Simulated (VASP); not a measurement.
The input files of a VASP run:

**INCAR**
```
SYSTEM = Li2CN2
PREC = Accurate
ENCUT = 400
EDIFF = 1E-6
NELM = 100
ALGO = Normal
LREAL = .FALSE.
LASPH = .TRUE.
ISMEAR = -1
SIGMA = 0.1
LWAVE = .FALSE.
LCHARG = .FALSE.
ISIF = 2
```

File KPOINTS:
```
Automatic mesh
0
Gamma
9 9 9
0 0 0
```

POSCAR:
```
Li2CN2
1
   -1.8435000000     1.8435000000     4.3340000000
    1.8435000000    -1.8435000000     4.3340000000
    1.8435000000     1.8435000000    -4.3340000000
N C Li
2 1 2
Direct
  0.1481630000   0.1513330000   0.0143570000
  0.8717750000   0.8550840000   0.0078680000
 -0.0066900000  -0.0065230000  -0.0091230000
  0.7314870000   0.2460730000   0.4791980000
  0.2552650000   0.7540330000   0.5077000000
```

POTCAR, in this order: N C Li_sv (LDA.64 set). Program: vasp_std.

**Question.** Write an equivalent input for the unnamed code.

**Answer.** One equivalent input (not run):
Unnamed-code input:
```yaml
crystal:
  lattice:
    - [-1.8435000, 1.8435000, 4.3340000]
    - [1.8435000, -1.8435000, 4.3340000]
    - [1.8435000, 1.8435000, -4.3340000]
  atoms:
    - { symbol: N, position: [0.1481630, 0.1513330, 0.0143570] }
    - { symbol: N, position: [0.8717750, 0.8550840, 0.0078680] }
    - { symbol: C, position: [-0.0066900, -0.0065230, -0.0091230] }
    - { symbol: Li, position: [0.7314870, 0.2460730, 0.4791980] }
    - { symbol: Li, position: [0.2552650, 0.7540330, 0.5077000] }
kpoints:
  mp_grid: { grid: [9, 9, 9] }
hamiltonian:
  xc: lda
  pseudopotentials: { kind: paw }
scf:
  occupations: { method: fermi_dirac, width: 0.1 }
  max_iter: 100
output: { forces: true, stress: true, eigenvalues: true }
```
What does not carry over: each code has its own PAW files, so the cut-off isn't converted (ENCUT is set for VASP's; basis.ecutwfc is left out, and the unnamed code then takes the one that its files recommend); the unnamed code stops its SCF on the density residual and VASP on the energy change (EDIFF); the unnamed code's lda is the Perdew-Wang form, while the LDA potentials of VASP carry Perdew-Zunger's.

The structure comes from a measured Li2CN2 entry of the Crystallography Open Database, whose conditions weren't checked. The cell was not relaxed at this level, atoms are displaced from their ideal sites.
